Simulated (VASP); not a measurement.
Here is a VASP 6.6.1 calculation.

INCAR

```
PREC     = Accurate       # precision mode
ENCUT    = 520            # plane-wave cutoff, eV
EDIFF    = 1E-6           # SCF threshold, eV
ISMEAR   = 0              # smearing method
SIGMA    = 0.05           # smearing width, eV
LREAL    = F              # projectors in reciprocal space
LASPH    = T              # aspherical terms in the spheres
NELM     = 60             # most SCF steps
ALGO     = Fast           # electronic algorithm
ISIF     = 2              # what is computed and relaxed
LWAVE    = F              # write WAVECAR
LCHARG   = T              # write CHGCAR
GGA      = PS             # functional
LELF     = T              # ELF
LVHAR    = T            
NBANDS   = 18             # bands
```

Contents of KPOINTS:

```
Automatic mesh
0
Gamma
  8 8 8
```

The input POSCAR:

```
YAu
1.0
    3.5559722147      0.0000000000      0.0000000000
    0.0000000000      3.5559722147      0.0000000000
    0.0000000000      0.0000000000      3.5559722147
Y Au
1 1
Direct
    0.0000000000      0.0000000000      0.0000000000
    0.5000000000      0.5000000000      0.5000000000
```

Potentials or basis: VASP PAW PBE potentials, release 64 (Y_sv, Au).

Command:

```bash
$ cat potpaw_PBE.64/Y_sv/POTCAR potpaw_PBE.64/Au/POTCAR > POTCAR
$ mpirun -np 1 vasp_std > vasp.out
```

Task: Estimate the band gap on the k mesh.

Result: Zero (band 11 reaches 7.14 eV, above the bottom of band 12 at 4.45 eV).

Task: What does it give for the pressure?

Result: -1.0 GPa.

Caveat: the PAW data sets were made with another functional, which shifts forces and pressure a little; spin-orbit coupling is left out, which moves the levels of the heavy elements.

The PBEsol single point behind this (2 atoms in its input) needed 24 s of wall time on one MPI rank of Intel Xeon Platinum 8488C (Sapphire Rapids). The host was shared with other jobs.
